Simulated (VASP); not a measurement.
# GdCd2: structure and properties in VASP, part 2 of 11

What structure does GdCd2 take at this level, and what are its properties? The start is a computed cell from the Materials Project.

VASP 6.6.1, plane waves and PAW; the level of theory is named at each step.

Still holding for the runs below: The k-mesh is coarse for a metal.

So far, moment of the cell, from the last line of the log (μB): step 2 (magnetic order: ferromagnetic) 7.59.

## Step 3: Magnetic order: antiferromagnetic, q = (0, 0, 1/2)

This step: PBEsol, DFT+U (Gd f 5 eV), spin-polarised from an antiferromagnetic start; plane waves and PAW (Gd, Cd) (VASP 6.6.1).

System of this step: GdCd2. The structure is hexagonal, space group P6/mmm (No. 191). The conventional cell has a = 4.965 Å, b = 4.965 Å, c = 3.481 Å, α = 90.00°, β = 90.00°, γ = 120.00°. Nearest to Gd lie 12 Cd at 3.35 Å and 2 Gd at 3.48 Å. Nearest to Cd lie 3 Cd at 2.87 Å and 6 Gd at 3.35 Å. Farther neighbours are not listed.

Next, a pattern with opposite moments, which needs a doubled cell; q is given in the reciprocal vectors of the primitive cell.

Contents of INCAR:

```
SYSTEM = GdCd2
PREC = Accurate
ENCUT = 450
EDIFF = 1E-06
NELM = 150
ISMEAR = 1
SIGMA = 0.2
LREAL = .FALSE.
ALGO = Normal
GGA = PS
NBANDS = 55
ISPIN = 2
MAGMOM = 7 -7 0 0 0 0
LDAU = .TRUE.
LDAUTYPE = 2
LDAUL = 3 -1
LDAUU = 5 0
LDAUJ = 0 0
LDAUPRINT = 1
LASPH = .TRUE.
LMAXMIX = 6
AMIX = 0.2
BMIX = 1E-04
AMIX_MAG = 0.8
BMIX_MAG = 1E-04
LORBIT = 11
LWAVE = .FALSE.
LCHARG = .FALSE.
KPAR = 8
ISIF = 2
```

Contents of POSCAR:

```
GdCd2
1.0
    4.9646396048      0.0000000000      0.0000000000
   -2.4823198024      4.2995040184      0.0000000000
    0.0000000000      0.0000000000      6.9616048000
Gd Cd
2 4
Direct
    0.0000000000      0.0000000000      0.0000000000
    0.0000000000      0.0000000000      0.5000000000
    0.6666666700      0.3333333300      0.2500000000
    0.6666666700      0.3333333300      0.7500000000
    0.3333333300      0.6666666700      0.2500000000
    0.3333333300      0.6666666700      0.7500000000
```

Contents of KPOINTS:

```
Automatic mesh
0
Gamma
5 5 4
0 0 0
```

Potentials, in the order of the species: Gd and Cd (PBE family, release 64).

Command:

```console
$ mpirun -np 8 vasp_std
```

Log:

```text
[banner, memory and clock lines left out]
running    8 mpi-ranks, on    1 nodes
 distrk:  each k-point on    1 cores,    8 groups
 distr:  one band on    1 cores,    1 groups

 POSCAR found type information on POSCAR GdCd
 POSCAR found :  2 types and       6 ions
 [... a notice as in an earlier step ...]

 [... a notice as in an earlier step ...]

 LDA part: xc-table for (Slater+PW92), standard interpolation
 POSCAR, INCAR and KPOINTS ok, starting setup
 FFT: planning ... GRIDC
 FFT: planning ... GRID_SOFT
 FFT: planning ... GRID
 WAVECAR not read
 entering main loop
       N       E                     dE             d eps       ncg     rms          rms(c)
DAV:   1     0.735087894435E+03    0.73509E+03   -0.31035E+04  5233   0.671E+03
DAV:   2     0.123002443917E+03   -0.61209E+03   -0.55130E+03  5583   0.838E+02
DAV:   3    -0.401879698281E+01   -0.12702E+03   -0.12224E+03  4985   0.259E+02
DAV:   4    -0.183002116482E+02   -0.14281E+02   -0.14113E+02  6097   0.691E+01
DAV:   5    -0.204488545225E+02   -0.21486E+01   -0.21420E+01  6272   0.260E+01    0.563E+01
DAV:   6    -0.297315154149E+02   -0.92827E+01   -0.91185E+00  5208   0.659E+01    0.454E+01
DAV:   7    -0.302996051658E+02   -0.56809E+00   -0.21575E+00  6192   0.159E+01    0.430E+01
DAV:   8    -0.303063740859E+02   -0.67689E-02   -0.57912E-01  6000   0.508E+00    0.257E+01
DAV:   9    -0.303189535947E+02   -0.12580E-01   -0.12956E-01  5576   0.800E+00    0.241E+01
DAV:  10    -0.303276589921E+02   -0.87054E-02   -0.97568E-02  6365   0.544E+00    0.278E+00
DAV:  11    -0.303281718882E+02   -0.51290E-03   -0.14584E-02  5456   0.593E-01    0.203E+00
DAV:  12    -0.303281459328E+02    0.25955E-04   -0.19939E-03  6390   0.485E-01    0.204E+00
DAV:  13    -0.303269441637E+02    0.12018E-02   -0.32728E-03  5754   0.107E+00    0.117E+00
DAV:  14    -0.303269774467E+02   -0.33283E-04   -0.68676E-04  6490   0.195E-01    0.107E+00
DAV:  15    -0.303269258535E+02    0.51593E-04   -0.51904E-04  5522   0.196E-01    0.200E-01
DAV:  16    -0.303269425034E+02   -0.16650E-04   -0.11892E-04  6538   0.604E-02    0.188E-01
DAV:  17    -0.303269386253E+02    0.38782E-05   -0.16313E-05  5520   0.611E-02    0.159E-01
DAV:  18    -0.303269374042E+02    0.12211E-05   -0.65074E-06  4130   0.347E-02    0.120E-01
DAV:  19    -0.303269366042E+02    0.79994E-06   -0.12044E-06  2888   0.219E-02
   1 F= -.30326937E+02 E0= -.30329794E+02  d E =0.857126E-02  mag=    -0.0000
```

The job ended after 75 s (8 MPI ranks of Intel Xeon Platinum 8259CL at 2.50GHz (Skylake/Cascade Lake), shared host; peak memory 3.1 GiB; 8.9 min of CPU time).

Parts of OUTCAR (step 3):

```text
  LATTYP: Found a hexagonal cell.
 ALAT       =     4.9646396048
 C/A-ratio  =     1.4022376958

The static configuration has the point symmetry D_6h.

 Found     15 irreducible k-points:

   k-points           NKPTS =     15   k-points in BZ     NKDIM =     15   number of bands    NBANDS=     55

   dimension x,y,z NGX =    36 NGY =   36 NGZ =   48
   dimension x,y,z NGXF=    72 NGYF=   72 NGZF=   96

   ENCUT  =  450.0 eV  33.07 Ry    5.75 a.u.   8.59  8.59 12.04*2*pi/ulx,y,z

   NELECT =      84.0000    total number of electrons

atom =   1  type =  1  l = 3

 onsite density matrix

spin component  1

  0.9899 -0.0000  0.0000  0.0000 -0.0000 -0.0000  0.0000
 -0.0000  0.9902  0.0000 -0.0000 -0.0000  0.0000 -0.0000
  0.0000  0.0000  0.9901 -0.0000 -0.0000 -0.0000  0.0000
  0.0000 -0.0000 -0.0000  0.9896  0.0000  0.0000  0.0000
 -0.0000 -0.0000 -0.0000  0.0000  0.9901 -0.0000  0.0000
 -0.0000  0.0000 -0.0000  0.0000 -0.0000  0.9902 -0.0000
  0.0000 -0.0000  0.0000  0.0000  0.0000 -0.0000  0.9904

spin component  2

  0.0013  0.0000  0.0000 -0.0000 -0.0000  0.0000 -0.0000
  0.0000  0.0034  0.0000 -0.0000  0.0000  0.0000  0.0000
  0.0000  0.0000  0.0029  0.0000 -0.0000  0.0000  0.0000
 -0.0000 -0.0000  0.0000  0.0013  0.0000  0.0000 -0.0000
 -0.0000  0.0000 -0.0000  0.0000  0.0029 -0.0000  0.0000
  0.0000  0.0000  0.0000  0.0000 -0.0000  0.0034 -0.0000
 -0.0000  0.0000  0.0000 -0.0000  0.0000 -0.0000  0.0021

 occupancies and eigenvectors

  o =  0.0013  v =  0.0000  0.0000  0.0000  0.0000  0.0000  0.0000  0.0000  1.0000 -0.0000 -0.0000  0.0000  0.0000 -0.0000  0.0000      0.0000  0.0000  0.0000  0.0000  0.0000  0.0000  0.0000  0.0000  0.0000  0.0000  0.0000  0.0000  0.0000  0.0000
  o =  0.0013  v =  0.0000  0.0000  0.0000  0.0000  0.0000  0.0000  0.0000  0.0000  0.0000  0.0000 -1.0000  0.0000  0.0000 -0.0000      0.0000  0.0000  0.0000  0.0000  0.0000  0.0000  0.0000  0.0000  0.0000  0.0000  0.0000  0.0000  0.0000  0.0000
  o =  0.0021  v =  0.0000  0.0000  0.0000  0.0000  0.0000  0.0000  0.0000  0.0000 -0.0000  0.0000  0.0000  0.0000  0.0000 -1.0000      0.0000  0.0000  0.0000  0.0000  0.0000  0.0000  0.0000  0.0000  0.0000  0.0000  0.0000  0.0000  0.0000  0.0000
  o =  0.0029  v =  0.0000  0.0000  0.0000  0.0000  0.0000  0.0000  0.0000  0.0000 -0.0000  0.0015  0.0000  1.0000  0.0000  0.0000      0.0000  0.0000  0.0000  0.0000  0.0000  0.0000  0.0000  0.0000  0.0000  0.0000  0.0000  0.0000  0.0000  0.0000
  o =  0.0029  v =  0.0000  0.0000  0.0000  0.0000  0.0000  0.0000  0.0000 -0.0000  0.0000 -1.0000 -0.0000  0.0015  0.0000  0.0000      0.0000  0.0000  0.0000  0.0000  0.0000  0.0000  0.0000  0.0000  0.0000  0.0000  0.0000  0.0000  0.0000  0.0000
  o =  0.0034  v =  0.0000  0.0000  0.0000  0.0000  0.0000  0.0000  0.0000  0.0000 -0.9999 -0.0000  0.0000 -0.0000  0.0153  0.0000      0.0000  0.0000  0.0000  0.0000  0.0000  0.0000  0.0000  0.0000  0.0000  0.0000  0.0000  0.0000  0.0000  0.0000
  o =  0.0034  v =  0.0000  0.0000  0.0000  0.0000  0.0000  0.0000  0.0000  0.0000  0.0153  0.0000  0.0000 -0.0000  0.9999 -0.0000      0.0000  0.0000  0.0000  0.0000  0.0000  0.0000  0.0000  0.0000  0.0000  0.0000  0.0000  0.0000  0.0000  0.0000
  o =  0.9896  v =  0.0000  0.0000 -0.0000 -1.0000 -0.0000  0.0000  0.0000  0.0000  0.0000  0.0000  0.0000  0.0000  0.0000  0.0000      0.0000  0.0000  0.0000  0.0000  0.0000  0.0000  0.0000  0.0000  0.0000  0.0000  0.0000  0.0000  0.0000  0.0000
  o =  0.9899  v =  1.0000  0.0000 -0.0000  0.0000  0.0000  0.0000 -0.0000  0.0000  0.0000  0.0000  0.0000  0.0000  0.0000  0.0000      0.0000  0.0000  0.0000  0.0000  0.0000  0.0000  0.0000  0.0000  0.0000  0.0000  0.0000  0.0000  0.0000  0.0000
  o =  0.9901  v =  0.0000  0.0000  0.0000 -0.0000  1.0000 -0.0000 -0.0000  0.0000  0.0000  0.0000  0.0000  0.0000  0.0000  0.0000      0.0000  0.0000  0.0000  0.0000  0.0000  0.0000  0.0000  0.0000  0.0000  0.0000  0.0000  0.0000  0.0000  0.0000
  o =  0.9901  v =  0.0000  0.0000  1.0000 -0.0000 -0.0000  0.0000 -0.0000  0.0000  0.0000  0.0000  0.0000  0.0000  0.0000  0.0000      0.0000  0.0000  0.0000  0.0000  0.0000  0.0000  0.0000  0.0000  0.0000  0.0000  0.0000  0.0000  0.0000  0.0000
  o =  0.9902  v =  0.0000  0.0519 -0.0000 -0.0000 -0.0000 -0.9987 -0.0000  0.0000  0.0000  0.0000  0.0000  0.0000  0.0000  0.0000      0.0000  0.0000  0.0000  0.0000  0.0000  0.0000  0.0000  0.0000  0.0000  0.0000  0.0000  0.0000  0.0000  0.0000
  o =  0.9902  v =  0.0000 -0.9987  0.0000 -0.0000  0.0000 -0.0519  0.0000  0.0000  0.0000  0.0000  0.0000  0.0000  0.0000  0.0000      0.0000  0.0000  0.0000  0.0000  0.0000  0.0000  0.0000  0.0000  0.0000  0.0000  0.0000  0.0000  0.0000  0.0000
  o =  0.9904  v =  0.0000  0.0000  0.0000  0.0000  0.0000 -0.0000  1.0000  0.0000  0.0000  0.0000  0.0000  0.0000  0.0000  0.0000      0.0000  0.0000  0.0000  0.0000  0.0000  0.0000  0.0000  0.0000  0.0000  0.0000  0.0000  0.0000  0.0000  0.0000

atom =   2  type =  1  l = 3

 onsite density matrix

spin component  1

  0.0013 -0.0000  0.0000  0.0000 -0.0000  0.0000 -0.0000
 -0.0000  0.0034  0.0000 -0.0000  0.0000  0.0000 -0.0000
  0.0000  0.0000  0.0029  0.0000 -0.0000  0.0000  0.0000
  0.0000 -0.0000  0.0000  0.0013 -0.0000  0.0000  0.0000
 -0.0000  0.0000 -0.0000 -0.0000  0.0029 -0.0000  0.0000
  0.0000  0.0000  0.0000  0.0000 -0.0000  0.0034 -0.0000
[...]
o =  0.9896  v =  0.0000  0.0000  0.0000  0.0000  0.0000  0.0000  0.0000  0.0000 -0.0000  0.0000  1.0000 -0.0000 -0.0000  0.0000      0.0000  0.0000  0.0000  0.0000  0.0000  0.0000  0.0000  0.0000  0.0000  0.0000  0.0000  0.0000  0.0000  0.0000
  o =  0.9899  v =  0.0000  0.0000  0.0000  0.0000  0.0000  0.0000  0.0000  1.0000  0.0000 -0.0000 -0.0000  0.0000  0.0000 -0.0000      0.0000  0.0000  0.0000  0.0000  0.0000  0.0000  0.0000  0.0000  0.0000  0.0000  0.0000  0.0000  0.0000  0.0000
  o =  0.9901  v =  0.0000  0.0000  0.0000  0.0000  0.0000  0.0000  0.0000 -0.0000  0.0000 -0.0000 -0.0000 -1.0000  0.0000  0.0000      0.0000  0.0000  0.0000  0.0000  0.0000  0.0000  0.0000  0.0000  0.0000  0.0000  0.0000  0.0000  0.0000  0.0000
  o =  0.9901  v =  0.0000  0.0000  0.0000  0.0000  0.0000  0.0000  0.0000  0.0000 -0.0000  1.0000 -0.0000 -0.0000  0.0000 -0.0000      0.0000  0.0000  0.0000  0.0000  0.0000  0.0000  0.0000  0.0000  0.0000  0.0000  0.0000  0.0000  0.0000  0.0000
  o =  0.9902  v =  0.0000  0.0000  0.0000  0.0000  0.0000  0.0000  0.0000  0.0000  0.0132  0.0000 -0.0000 -0.0000 -0.9999 -0.0000      0.0000  0.0000  0.0000  0.0000  0.0000  0.0000  0.0000  0.0000  0.0000  0.0000  0.0000  0.0000  0.0000  0.0000
  o =  0.9902  v =  0.0000  0.0000  0.0000  0.0000  0.0000  0.0000  0.0000  0.0000 -0.9999 -0.0000 -0.0000 -0.0000 -0.0132  0.0000      0.0000  0.0000  0.0000  0.0000  0.0000  0.0000  0.0000  0.0000  0.0000  0.0000  0.0000  0.0000  0.0000  0.0000
  o =  0.9904  v =  0.0000  0.0000  0.0000  0.0000  0.0000  0.0000  0.0000  0.0000  0.0000  0.0000 -0.0000  0.0000 -0.0000  1.0000      0.0000  0.0000  0.0000  0.0000  0.0000  0.0000  0.0000  0.0000  0.0000  0.0000  0.0000  0.0000  0.0000  0.0000

 E-fermi :   2.7018

 spin component 1
 k-point     1 :       0.0000    0.0000    0.0000
  band No.  band energies     occupation
    ...
     37      -1.2451      1.00000
     38      -0.3983      1.00000
     39       1.8204      1.00000
     40       1.8204      1.00000
     41       2.5580      0.96632
     42       3.2460     -0.00041
     43       3.2460     -0.00041
     44       3.8769     -0.00000
     45       4.8135     -0.00000
     46       4.8135     -0.00000
    ...

 k-point     2 :       0.2000    0.0000    0.0000
  band No.  band energies     occupation
    ...
     39       0.5513      1.00000
     40       1.9887      1.00000
     41       2.3946      1.02601
     42       2.4436      1.03484
     43       2.4700      1.03473
     44       3.6481     -0.00000
     45       4.8609     -0.00000
     46       4.9011     -0.00000
     47       4.9761     -0.00000
     48       5.0651     -0.00000
    ...

 k-point     3 :       0.4000    0.0000    0.0000
  band No.  band energies     occupation
    ...
     40       1.3974      1.00000
     41       1.6842      1.00000
     42       2.1071      1.00011
     43       2.3666      1.01960
     44       2.5598      0.96334
     45       4.3804     -0.00000
     46       4.7387     -0.00000
     47       5.0982     -0.00000
     48       5.1186     -0.00000
     49       5.1445     -0.00000
    ...

 k-point     4 :       0.2000    0.2000    0.0000
  band No.  band energies     occupation
    ...
     38      -0.4691      1.00000
     39       0.9265      1.00000
     40       1.0330      1.00000
     41       1.0663      1.00000
     42       2.5411      0.99098
     43       2.8052      0.12083
     44       2.9645     -0.03438
     45       4.5767     -0.00000
     46       4.9454     -0.00000
     47       4.9494     -0.00000
    ...

  Total       -2.0504644     -2.0504644     -2.9332382      0.0000000     -0.0000000     -0.0000000
  in kB      -22.1078932    -22.1078932    -31.6258689      0.0000000     -0.0000000     -0.0000000
  external PRESSURE =     -25.2805518 kB  Pullay stress =       0.0000000 kB

  energy-cutoff  :      450.00
  volume of cell :      148.60
      direct lattice vectors                 reciprocal lattice vectors
     4.964639605  0.000000000  0.000000000     0.201424490  0.116292483  0.000000000
    -2.482319802  4.299504018  0.000000000     0.000000000  0.232584967  0.000000000
     0.000000000  0.000000000  6.961604800     0.000000000  0.000000000  0.143645040

 POSITION                                       TOTAL-FORCE (eV/Angst)
 -----------------------------------------------------------------------------------
      0.00000      0.00000      0.00000        -0.000000      0.000000      0.000000
      0.00000      0.00000      3.48080        -0.000000      0.000000      0.000000
      2.48232      1.43317      1.74040        -0.000000     -0.000000     -0.000000
      2.48232      1.43317      5.22120         0.000000     -0.000000     -0.000000
     -0.00000      2.86634      1.74040         0.000000      0.000000      0.000000
     -0.00000      2.86634      5.22120        -0.000000      0.000000      0.000000
 -----------------------------------------------------------------------------------
    total drift:                               -0.000000      0.000000      0.000000

  FREE ENERGIE OF THE ION-ELECTRON SYSTEM (eV)
  ---------------------------------------------------
  free  energy   TOTEN  =       -30.3269366042 eV

  energy  without entropy=      -30.3355078690  energy(sigma->0) =      -30.32979369

 total charge
# of ion       s       p       d       f       tot
--------------------------------------------------
    1        2.040   5.578   0.550   6.942  15.110
    2        2.040   5.578   0.550   6.942  15.110
    3        0.559   0.374   9.438   0.000  10.371
    4        0.559   0.374   9.438   0.000  10.371
    5        0.559   0.374   9.438   0.000  10.371
    6        0.559   0.374   9.438   0.000  10.371
--------------------------------------------------
tot          6.317  12.652  38.852  13.884  71.705

 magnetization (x)
# of ion       s       p       d       f       tot
--------------------------------------------------
    1        0.002  -0.077   0.129   6.908   6.962
    2       -0.002   0.077  -0.129  -6.908  -6.962
    3        0.000   0.000   0.000   0.000   0.000
    4        0.000   0.000   0.000   0.000   0.000
    5        0.000   0.000   0.000   0.000   0.000
    6        0.000   0.000   0.000   0.000   0.000
--------------------------------------------------
tot          0.000   0.000   0.000   0.000   0.000

[... 1 part as in an earlier step ...]

[... 6 further parts left out ...]
```

At this level the cell is under a tension of 2.5 GPa, so at these settings it is away from equilibrium.

Numbers from this step:

```
SCF cycles              : 19
electrons               : 84
bands                   : 55
irreducible k-points    : 15
free energy (TOTEN)     : -30.33 eV
energy at zero smearing : -30.33 eV
Fermi energy            : 2.702 eV
pressure                : -2.528 GPa
```

Spin moment in the PAW sphere by atom:

| atom | spin moment in the PAW sphere (μB) |
| --- | --- |
| Gd1 | 6.96 |
| Gd2 | -6.96 |
| Cd3 | 0.00 |
| Cd4 | 0.00 |
| Cd5 | 0.00 |
| Cd6 | 0.00 |

The energy lies +10.1 meV an atom from the first pattern. The run ends antiferromagnetic with a largest moment of 6.96 μB, and the mesh shows no gap.

[end of part 2 of 11]

[Lines on the potential files, build, host, timing and source positions are cut from VASP's logs without a mark.]

[Logs are printed without paths, hosts, clocks, repeated set-up lines and the standing remarks that a program may print on its own settings, such as how far it seeks lower states.]

[Hosts, paths, dates, database ids (printed as entryN), source tags and the programs' standing remarks are cut or masked in the printed files.]

[A measured line is paired with the nearest computed mode of its activity, which favours agreement.]

[In band tables of VASP the shares of atoms and orbitals are scaled to a sum of 1 inside the atoms' spheres.]
